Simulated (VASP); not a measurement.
These are PBEsol GGA, VASP's PBE PAW potentials (set 64) (plane waves; VASP) values and carry that method's errors.

The input files of a VASP run:

File KPOINTS:
```
Automatic mesh
0
Gamma
15 15 4
0 0 0
```

### INCAR
```
SYSTEM = IrRh3
PREC = Accurate
ENCUT = 400
EDIFF = 1E-7
NELM = 100
ALGO = Normal
LREAL = .FALSE.
LASPH = .TRUE.
ISMEAR = -5
GGA = PS
LMAXMIX = 6
LWAVE = .FALSE.
LCHARG = .TRUE.
LORBIT = 11
NEDOS = 601
ISIF = 2
LEFG = .TRUE.
```

**POSCAR**
```
IrRh3
1
    0.0000000000     1.8949839600     1.8949839600
    1.8949839600     0.0000000000     1.8949839600
    7.5767938581     7.5767938581     0.0031419819
Rh Ir
3 1
Direct
  0.9996715985   0.9996715985   0.0002463011
  0.0000000000   1.0000000000   0.2500000000
  0.0003284015   0.0003284015   0.4997536989
  0.0000000000   1.0000000000   0.7500000000
```

POTCAR, in this order: Rh_pv Ir (PBE.64 set). Program: vasp_std.

The run wrote:

File OSZICAR:
```
       N       E                     dE             d eps       ncg     rms          rms(c)
DAV:   1     0.583336727122E+03    0.58334E+03   -0.27784E+04 17296   0.157E+03
DAV:   2    -0.160401945000E+02   -0.59938E+03   -0.58562E+03 17552   0.528E+02
DAV:   3    -0.366162677389E+02   -0.20576E+02   -0.20033E+02 18616   0.102E+02
DAV:   4    -0.370595247540E+02   -0.44326E+00   -0.43811E+00 17280   0.156E+01
DAV:   5    -0.370705838887E+02   -0.11059E-01   -0.11058E-01 18432   0.246E+00    0.256E+01
DAV:   6    -0.368158215948E+02    0.25476E+00   -0.29426E+01 21696   0.410E+01    0.216E+01
DAV:   7    -0.362383343180E+02    0.57749E+00   -0.47538E+01 20840   0.392E+01    0.142E+01
DAV:   8    -0.344414170780E+02    0.17969E+01   -0.66043E+00 18880   0.219E+01    0.482E+00
DAV:   9    -0.344071945449E+02    0.34223E-01   -0.25219E+00 21544   0.130E+01    0.296E+00
DAV:  10    -0.342890724814E+02    0.11812E+00   -0.61361E-01 19824   0.698E+00    0.157E+00
DAV:  11    -0.342891784907E+02   -0.10601E-03   -0.45542E-02 18936   0.184E+00    0.923E-01
DAV:  12    -0.342835705326E+02    0.56080E-02   -0.40014E-02 21328   0.152E+00    0.129E-01
DAV:  13    -0.342834403520E+02    0.13018E-03   -0.12888E-03 18464   0.272E-01    0.849E-02
DAV:  14    -0.342834516425E+02   -0.11291E-04   -0.42172E-04 19568   0.182E-01    0.139E-02
DAV:  15    -0.342834544755E+02   -0.28330E-05   -0.90135E-06 16632   0.300E-02    0.557E-03
DAV:  16    -0.342834491721E+02    0.53034E-05   -0.10439E-06 17608   0.108E-02    0.175E-03
DAV:  17    -0.342834483012E+02    0.87095E-06   -0.12405E-07  9120   0.287E-03    0.605E-04
DAV:  18    -0.342834481635E+02    0.13766E-06   -0.36633E-08  8288   0.166E-03    0.144E-04
DAV:  19    -0.342834482334E+02   -0.69901E-07   -0.49220E-09  8096   0.636E-04
   1 F= -.34283448E+02 E0= -.34283448E+02  d E =0.000000E+00
```

File OUTCAR:
```
------------------------ aborting loop because EDIFF is reached ----------------------------------------
  FORCE on cell =-STRESS in cart. coord.  units (eV):
  Direction    XX          YY          ZZ          XY          YZ          ZX
  --------------------------------------------------------------------------------------
  Total        0.0537802      0.0537802      0.0537802     -0.0137800      0.0137800      0.0137800
  in kB        1.5837861      1.5837861      1.5837861     -0.4058119      0.4058119      0.4058119
  external PRESSURE =       1.5837861 kB  Pullay stress =       0.0000000 kB
  volume of cell :       54.40
      direct lattice vectors                 reciprocal lattice vectors
     0.000000000  1.894983960  1.894983960    -0.263909196  0.263799757  0.263909196
     1.894983960  0.000000000  1.894983960     0.263799757 -0.263909196  0.263909196
     7.576793858  7.576793858  0.003141982     0.066004659  0.066004659 -0.066004659
 POSITION                                       TOTAL-FORCE (eV/Angst)
 -----------------------------------------------------------------------------------
      1.89623      1.89623      3.78872        -0.017700     -0.017700      0.017700
      1.89420      1.89420      0.00079        -0.000000     -0.000000      0.000000
      3.78715      3.78715      0.00281         0.017700      0.017700     -0.017700
      5.68260      5.68260      0.00236         0.000000     -0.000000      0.000000
 -----------------------------------------------------------------------------------
    total drift:                                0.000000      0.000000      0.000000
  FREE ENERGIE OF THE ION-ELECTRON SYSTEM (eV)
  ---------------------------------------------------
  free  energy   TOTEN  =       -34.2834482334 eV

  energy  without entropy=      -34.2834482334  energy(sigma->0) =      -34.28344823

 total charge

# of ion       s       p       d       tot
------------------------------------------
    1        0.411   6.329   7.082  13.822
    2        0.415   6.315   7.073  13.804
    3        0.411   6.329   7.082  13.822
    4        0.703   0.743   6.957   8.403
--------------------------------------------------
tot          1.940  19.717  28.194  49.850

 Electric field gradients after diagonalization (V/A^2)
 (convention: |V_zz| > |V_xx| > |V_yy|)
----------------------------------------------------------------------
 ion       V_xx      V_yy      V_zz     asymmetry (V_yy - V_xx)/ V_zz
----------------------------------------------------------------------
   1       1.448     1.447    -2.895       0.001
   2       1.300     1.297    -2.597       0.001
   3       1.448     1.447    -2.895       0.001
   4     -34.466   -34.465    68.931       0.000
```
(Selected blocks of OUTCAR.)

For a metal the tetrahedron method with Blöchl corrections gives inexact stress and forces.

The structure was generated: IrRh3 was put into an ordered model structure (R-3m), which need not be its known phase. It was relaxed first.
